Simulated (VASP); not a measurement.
These are PBE GGA, VASP's PBE PAW potentials (set 64) (plane waves; VASP) values and carry that method's errors.

VASP ran on this input.

POSCAR:
```
VO2
1.0
  4.5072000000   0.0000000000   0.0000000000
  0.0000000000   4.5072000000   0.0000000000
  0.0000000000   0.0000000000   3.0444500000
V O
2 4
Cartesian
  0.0000000000   0.0000000000   0.0000000000
  2.2536000000   2.2536000000   1.5222250000
  1.3505374080   1.3505374080   0.0000000000
  3.1566625920   3.1566625920   0.0000000000
  0.9030625920   3.6041374080   1.5222250000
  3.6041374080   0.9030625920   1.5222250000
```

File KPOINTS:
```
Automatic mesh
0
Gamma
6 6 9
0 0 0
```

INCAR:
```
SYSTEM = VO2
PREC = Accurate; ENCUT = 400; LREAL = .False.
LASPH = .True.
EDIFF = 1E-02; NELM = 100; ALGO = Normal
LMAXMIX = 4
ISMEAR = 0; SIGMA = 0.1
GGA = PE
ISPIN = 2
ISIF = 2
LWAVE = .False.; LCHARG = .False.; LORBIT = 11
```

POTCAR, in this order: V_sv O (PBE.64 set). Program: vasp_std. The INCAR's line for the spin-polarised start is left out here.

At this cut-off the stress carries a Pulay error, which pulls relaxed volumes low. The run has a spin-polarised start. Other spin orders were not tried in this run.

Question: Estimate the energy per atom (σ→0), cell moment, pressure, band gap (on the k-mesh).

Answer: 
energy per atom (σ→0): -8.624 eV/atom
cell moment: 2.00 μB
band gap (on the k-mesh): none (metal, semimetal or under 0.01 eV)
pressure: -11.51 GPa

OSZICAR:
```
...
DAV:   5    -0.686124386584E+02   -0.11819E-01   -0.11806E-01  7224   0.228E+00    0.444E+01
DAV:   6    -0.561599145617E+02    0.12453E+02   -0.12071E+02  7360   0.838E+01    0.280E+01
DAV:   7    -0.545281099408E+02    0.16318E+01   -0.75113E+01  7888   0.735E+01    0.203E+01
DAV:   8    -0.520983661518E+02    0.24297E+01   -0.53366E+00  7096   0.198E+01    0.746E+00
DAV:   9    -0.517686757588E+02    0.32969E+00   -0.19072E+00  8184   0.104E+01    0.209E+00
DAV:  10    -0.517593974748E+02    0.92783E-02   -0.14304E-01  6816   0.321E+00    0.123E+00
DAV:  11    -0.517559809031E+02    0.34166E-02   -0.24933E-02  5272   0.112E+00
   1 F= -.51755981E+02 E0= -.51742982E+02  d E =-.259977E-01  mag=     2.0019
```

The structure comes from a computed database's VO2 entry (rutile type, P4₂/mnm); how it stands against other phases isn't given here. The cell was not relaxed at this level. The run is one of a series of settings (EDIFF = 1E-02 against the base run), some of them coarse on purpose.
